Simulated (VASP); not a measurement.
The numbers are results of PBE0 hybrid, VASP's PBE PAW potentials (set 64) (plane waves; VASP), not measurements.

The input files of a VASP run:

**KPOINTS_OPT**
```
named points and PBE's band edges
8
Reciprocal
  0.000000   0.000000   0.000000 1 ! GAMMA
 -0.500000  -0.500000   0.000000 1 ! X
  0.000000   0.000000   0.500000 1 ! L
 -0.500000  -0.250000   0.250000 1 ! W
 -0.375000   0.000000   0.375000 1 ! K
 -0.375000  -0.375000   0.250000 1 ! U
 -0.464290  -0.232140   0.267860 1 ! near an edge
 -0.464290  -0.464290   0.000000 1 ! near an edge
```

File POSCAR:
```
HgTe
1
    0.0000000000     3.3273268960     3.3273268960
    3.3273268960     0.0000000000     3.3273268960
    3.3273268960     3.3273268960     0.0000000000
Hg Te
1 1
Direct
  0.0000000000   0.0000000000   0.0000000000
  0.2500000000   0.2500000000   0.2500000000
```

**KPOINTS**
```
Automatic mesh
0
G
 6 6 6
```

INCAR:
```
# general
SYSTEM  =HgTe
PREC    =Accurate
ENCUT   =520
LREAL   =.FALSE.
LASPH   =.TRUE.
ISYM    =3

# electronic loop
EDIFF   =1E-6
NELM    =60
ALGO    =Normal
LMAXMIX =6

# smearing
ISMEAR  =0
SIGMA   =0.05

# functional
GGA     =PE
LHFCALC =.TRUE.
AEXX    =0.25
HFRCUT  =-1
PRECFOCK=Fast

# ions
ISIF    =2

# output
LWAVE   =.FALSE.
LCHARG  =.FALSE.
```

POTCAR, in this order: Hg Te (PBE.64 set). Program: vasp_std. Read from the step before: WAVECAR.

The run wrote:

File OSZICAR:
```
       N       E                     dE             d eps       ncg     rms          rms(c)
DAV:   1    -0.521679070195E+01   -0.52168E+01   -0.11978E+00   416   0.101E+01    0.936E+00
DAV:   2    -0.523099406601E+01   -0.14203E-01   -0.59152E-02   481   0.259E+00    0.616E+00
DAV:   3    -0.523051837188E+01    0.47569E-03   -0.51971E-03   479   0.822E-01    0.384E+00
DAV:   4    -0.523017425039E+01    0.34412E-03   -0.49254E-04   469   0.230E-01    0.230E+00
DAV:   5    -0.523005782278E+01    0.11643E-03   -0.13170E-04   461   0.955E-02    0.138E+00
DAV:   6    -0.523003260304E+01    0.25220E-04   -0.47179E-05   451   0.540E-02    0.830E-01
DAV:   7    -0.523002379058E+01    0.88125E-05   -0.77291E-06   466   0.255E-02    0.501E-01
DAV:   8    -0.523003967828E+01   -0.15888E-04   -0.30540E-06   395   0.161E-02    0.302E-01
DAV:   9    -0.523021132742E+01   -0.17165E-03   -0.53531E-06   374   0.126E-02    0.182E-01
DAV:  10    -0.523066228654E+01   -0.45096E-03   -0.17451E-05   380   0.150E-02    0.110E-01
DAV:  11    -0.523054848824E+01    0.11380E-03   -0.37163E-06   329   0.865E-03    0.674E-02
DAV:  12    -0.523042128036E+01    0.12721E-03   -0.68983E-07   238   0.539E-03    0.409E-02
DAV:  13    -0.523033869300E+01    0.82587E-04   -0.34437E-07   223   0.383E-03    0.249E-02
DAV:  14    -0.523028385490E+01    0.54838E-04   -0.16043E-07   218   0.253E-03    0.152E-02
DAV:  15    -0.523024726411E+01    0.36591E-04   -0.92521E-08   218   0.170E-03    0.927E-03
DAV:  16    -0.523022282305E+01    0.24441E-04   -0.66484E-08   218   0.119E-03    0.566E-03
DAV:  17    -0.523020656293E+01    0.16260E-04   -0.53967E-08   213   0.847E-04    0.344E-03
DAV:  18    -0.523019578882E+01    0.10774E-04   -0.48078E-08   213   0.613E-04    0.209E-03
DAV:  19    -0.523018873647E+01    0.70523E-05   -0.45277E-08   213   0.467E-04    0.127E-03
DAV:  20    -0.523018419153E+01    0.45449E-05   -0.43856E-08   208   0.389E-04    0.797E-04
DAV:  21    -0.523018135785E+01    0.28337E-05   -0.42836E-08   208   0.358E-04    0.564E-04
DAV:  22    -0.523017968511E+01    0.16727E-05   -0.42086E-08   208   0.356E-04    0.475E-04
DAV:  23    -0.523017880823E+01    0.87688E-06   -0.41261E-08   208   0.362E-04
   1 F= -.52301788E+01 E0= -.52301788E+01  d E =-.291874E-08
       N       E                     dE             ncg
```

**OUTCAR**
```
------------------------ aborting loop because EDIFF is reached ----------------------------------------
  FORCE on cell =-STRESS in cart. coord.  units (eV):
  Direction    XX          YY          ZZ          XY          YZ          ZX
  --------------------------------------------------------------------------------------
  Total       -0.7590229     -0.7590229     -0.7590229      0.0000000      0.0000000      0.0000000
  in kB      -16.5062750    -16.5062750    -16.5062750      0.0000000      0.0000000      0.0000000
  external PRESSURE =     -16.5062750 kB  Pullay stress =       0.0000000 kB
  volume of cell :       73.67
      direct lattice vectors                 reciprocal lattice vectors
     0.000000000  3.327326896  3.327326896    -0.150270778  0.150270778  0.150270778
     3.327326896  0.000000000  3.327326896     0.150270778 -0.150270778  0.150270778
     3.327326896  3.327326896  0.000000000     0.150270778  0.150270778 -0.150270778
 POSITION                                       TOTAL-FORCE (eV/Angst)
 -----------------------------------------------------------------------------------
      0.00000      0.00000      0.00000        -0.000000     -0.000000     -0.000000
      1.66366      1.66366      1.66366         0.000000      0.000000      0.000000
 -----------------------------------------------------------------------------------
    total drift:                                0.011199     -0.000111      0.001196
  FREE ENERGIE OF THE ION-ELECTRON SYSTEM (eV)
  ---------------------------------------------------
  free  energy   TOTEN  =        -5.2301788082 eV

  energy  without entropy=       -5.2301788053  energy(sigma->0) =       -5.23017881

  exchange ACFDT corr.  =         0.00000000  see jH, gK, PRB 81, 115126
```
(Selected blocks of OUTCAR.)

The compound is HgTe in the zinc blende structure. It was relaxed first with PBE, which changed the volume by +9 %. The cell was then held fixed for PBE0, so a pressure remains.
